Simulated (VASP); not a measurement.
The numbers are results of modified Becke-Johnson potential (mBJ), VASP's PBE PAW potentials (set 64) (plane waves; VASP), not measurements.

VASP input:

### KPOINTS
```
Automatic mesh
0
Gamma
4 6 6
0 0 0
```

File POSCAR:
```
GaP
1
    5.3643637791     0.0000000000     0.0000000000
    0.0000000000     3.8470111874     0.0000000000
    0.0000000000     0.0000000000     3.8630567493
Ga P
2 2
Direct
  0.0003143772   0.0000000000   0.0000000000
  0.5003143772   0.5000000000   0.5000000000
  0.2496856228   0.0000000000   0.5000000000
  0.7496856228   0.5000000000   0.0000000000
```

INCAR:
```
# general
SYSTEM =GaP
PREC   =Accurate
ENCUT  =400
LREAL  =.FALSE.
LASPH  =.TRUE.

# electronic loop
EDIFF  =1E-6
NELM   =200
ALGO   =Normal
LMAXMIX=4
LMIXTAU=.TRUE.

# smearing
ISMEAR =0
SIGMA  =0.05

# functional
METAGGA=MBJ

# ions
ISIF   =0

# output
LWAVE  =.FALSE.
LCHARG =.FALSE.
LORBIT =11
```

KPOINTS_OPT:
```
k-points along high-symmetry lines
15
Line-mode
Reciprocal
  0.000000   0.000000   0.000000 ! GAMMA
  0.500000   0.500000   0.000000 ! S

  0.000000   0.000000   0.000000 ! GAMMA
  0.000000   0.000000   0.500000 ! Z

  0.000000   0.000000   0.000000 ! GAMMA
  0.500000   0.000000   0.000000 ! X

  0.000000   0.000000   0.000000 ! GAMMA
  0.000000   0.500000   0.000000 ! Y

  0.000000   0.000000   0.000000 ! GAMMA
  0.500000   0.000000   0.500000 ! U

  0.000000   0.000000   0.000000 ! GAMMA
  0.000000   0.500000   0.500000 ! T

  0.500000   0.500000   0.000000 ! S
  0.500000   0.500000   0.500000 ! R

  0.000000   0.000000   0.500000 ! Z
  0.500000   0.500000   0.500000 ! R
```

POTCAR, in this order: Ga_d P (PBE.64 set). Program: vasp_std. Read from the step before: WAVECAR.

Output of the run:

**OSZICAR**
```
       N       E                     dE             d eps       ncg     rms          rms(c)
DAV:   1     0.260923156339E+03    0.26092E+03   -0.48006E+00  2778   0.317E+01    0.196E+00
DAV:   2     0.260772270115E+03   -0.15089E+00   -0.29407E+00  2390   0.143E+01    0.472E+00
DAV:   3     0.260917252710E+03    0.14498E+00   -0.14833E-01  2436   0.362E+00    0.422E+00
DAV:   4     0.262119499376E+03    0.12022E+01   -0.17613E-01  2994   0.470E+00    0.241E+00
DAV:   5     0.262578892551E+03    0.45939E+00   -0.14009E-01  2148   0.281E+00    0.155E+00
DAV:   6     0.262940761746E+03    0.36187E+00   -0.31840E-02  2148   0.115E+00    0.764E-01
DAV:   7     0.263124042540E+03    0.18328E+00   -0.69575E-03  2348   0.673E-01    0.282E-01
DAV:   8     0.263116952270E+03   -0.70903E-02   -0.48536E-03  2148   0.488E-01    0.170E-01
DAV:   9     0.262999201169E+03   -0.11775E+00   -0.30114E-03  2238   0.522E-01    0.500E-02
DAV:  10     0.263002126264E+03    0.29251E-02   -0.15568E-04  2508   0.858E-02    0.510E-02
DAV:  11     0.263007371527E+03    0.52453E-02   -0.12456E-05  1972   0.251E-02    0.517E-02
DAV:  12     0.263004274816E+03   -0.30967E-02   -0.13307E-05  2766   0.537E-02    0.552E-02
DAV:  13     0.262979683695E+03   -0.24591E-01   -0.29905E-04  3080   0.263E-01    0.217E-01
DAV:  14     0.262978084085E+03   -0.15996E-02   -0.10272E-04  2218   0.909E-02    0.122E-01
DAV:  15     0.262980537919E+03    0.24538E-02   -0.45397E-05  2376   0.413E-02    0.504E-02
DAV:  16     0.262980984196E+03    0.44628E-03   -0.65112E-06  2474   0.160E-02    0.279E-02
DAV:  17     0.262981719853E+03    0.73566E-03   -0.14248E-06  1428   0.142E-02    0.203E-02
DAV:  18     0.262981193881E+03   -0.52597E-03   -0.15444E-06  1416   0.108E-02    0.853E-03
DAV:  19     0.262981862728E+03    0.66885E-03   -0.83629E-07  1194   0.107E-02    0.683E-04
DAV:  20     0.262981551859E+03   -0.31087E-03   -0.30221E-07  1164   0.455E-03    0.166E-03
DAV:  21     0.262981391461E+03   -0.16040E-03   -0.10443E-07  1152   0.316E-03    0.159E-03
DAV:  22     0.262981201558E+03   -0.18990E-03   -0.42319E-08  1140   0.206E-03    0.618E-04
DAV:  23     0.262981415134E+03    0.21358E-03   -0.24231E-08  1116   0.232E-03    0.222E-04
DAV:  24     0.262981432031E+03    0.16897E-04   -0.13597E-08  1104   0.110E-03    0.392E-04
DAV:  25     0.262981493257E+03    0.61226E-04   -0.44357E-09  1110   0.616E-04    0.275E-04
DAV:  26     0.262981510801E+03    0.17544E-04   -0.19664E-09  1110   0.333E-04    0.233E-04
DAV:  27     0.262981512123E+03    0.13222E-05   -0.74792E-10  1104   0.234E-04    0.236E-04
DAV:  28     0.262981516143E+03    0.40194E-05   -0.56302E-10  1116   0.256E-04    0.193E-04
DAV:  29     0.262981545523E+03    0.29381E-04   -0.24396E-10  1116   0.174E-04    0.141E-04
DAV:  30     0.262981566065E+03    0.20542E-04   -0.43444E-10  1110   0.244E-04    0.701E-05
DAV:  31     0.262981579520E+03    0.13455E-04   -0.22769E-10  1116   0.146E-04    0.582E-05
DAV:  32     0.262981589598E+03    0.10078E-04   -0.79296E-11  1122   0.824E-05    0.474E-05
DAV:  33     0.262981595892E+03    0.62944E-05   -0.74798E-11  1104   0.705E-05    0.524E-05
DAV:  34     0.262981602759E+03    0.68665E-05   -0.39024E-11  1092   0.847E-05    0.516E-05
DAV:  35     0.262981598308E+03   -0.44514E-05   -0.35142E-11  1110   0.976E-05    0.333E-05
DAV:  36     0.262981598944E+03    0.63626E-06   -0.40784E-11  1086   0.848E-05
   1 F= 0.26298160E+03 E0= 0.26298160E+03  d E =-.242203E-16
       N       E                     dE             ncg
       N       E                     dE             ncg
       N       E                     dE             ncg
```

File OUTCAR:
```
------------------------ aborting loop because EDIFF is reached ----------------------------------------
  volume of cell :       79.72
      direct lattice vectors                 reciprocal lattice vectors
     5.364363779  0.000000000  0.000000000     0.186415396  0.000000000  0.000000000
     0.000000000  3.847011187  0.000000000     0.000000000  0.259942057  0.000000000
     0.000000000  0.000000000  3.863056749     0.000000000  0.000000000  0.258862363
  FREE ENERGIE OF THE ION-ELECTRON SYSTEM (eV)
  ---------------------------------------------------
  free  energy   TOTEN  =       262.9815989438 eV

  energy  without entropy=      262.9815989438  energy(sigma->0) =      262.98159894

     CMBJ =    1.0000

     CMBJA=   -0.0120

     CMBJB=    1.0230

     CMBJE=    0.5000

    CMBJ =    1.2194

 total charge

# of ion       s       p       d       tot
------------------------------------------
    1        0.744   0.725  10.026  11.496
    2        0.744   0.725  10.026  11.496
    3        0.992   1.593   0.000   2.586
    4        0.992   1.593   0.000   2.586
--------------------------------------------------
tot          3.473   4.637  20.053  28.162
```
(Selected blocks of OUTCAR.)

OUTCAR:
```
 val. band max:        4.7386237942   @ k =   0.0000   0.0000   0.0000

 cond. band min:       6.9885516519   @ k =   0.2500   0.0000   0.0000


 Fermi energy:         5.0112106123

 k-point     1 :       0.0000    0.0000    0.0000
  band No.  band energies     occupation
      1     -10.0954      2.00000
      2      -9.9751      2.00000
      3      -9.9741      2.00000
      4      -9.9699      2.00000
      5      -9.9093      2.00000
      6      -9.9075      2.00000
      7      -9.8598      2.00000
      8      -9.8248      2.00000
      9      -9.8205      2.00000
     10      -9.7983      2.00000
     11      -7.6921      2.00000
     12      -4.7140      2.00000
     13      -1.6760      2.00000
     14       1.9905      2.00000
     15       2.0415      2.00000
     16       4.6234      2.00000
     17       4.6576      2.00000
     18       4.7386      2.00000
     19       6.9921      0.00000
     20       7.2162      0.00000
     21       7.7495      0.00000
     22       9.2694      0.00000

 k-point     2 :       0.2500    0.0000    0.0000
  band No.  band energies     occupation
      1     -10.0808      2.00000
      2      -9.9936      2.00000
      3      -9.9659      2.00000
      4      -9.9647      2.00000
      5      -9.9193      2.00000
      6      -9.9177      2.00000
      7      -9.8540      2.00000
      8      -9.8290      2.00000
      9      -9.8173      2.00000
     10      -9.8015      2.00000
     11      -7.4159      2.00000
     12      -5.4993      2.00000
     13      -0.5988      2.00000
     14       2.2561      2.00000
     15       2.3061      2.00000
     16       3.4394      2.00000
     17       4.0203      2.00000
     18       4.0604      2.00000
     19       6.9886      0.00000
     20       7.9451      0.00000
     21       8.4708      0.00000
     22       9.0763      0.00000

 k-point     3 :       0.5000    0.0000    0.0000
  band No.  band energies     occupation
      1     -10.0415      2.00000
...
```

mBJ is a potential without an energy functional, so only the levels count.

The compound is GaP in the zinc blende structure. This is a bulk cell without vacuum, strained as a (110) film would be: compressed by about 1 % along [001] and unstrained along the other in-plane axis. It holds two primitive cells, so the zone is folded: zinc blende's X point falls on Γ, and the lowest empty level at Γ doesn't make the gap direct. The conduction band's minimum lies between the mesh's points, at about (0.143, 0, 0) in reciprocal coordinates, 0.29 of the way from Γ to X of this cell, where the k-point line gives a gap of 2.20 eV, a little below the mesh's.
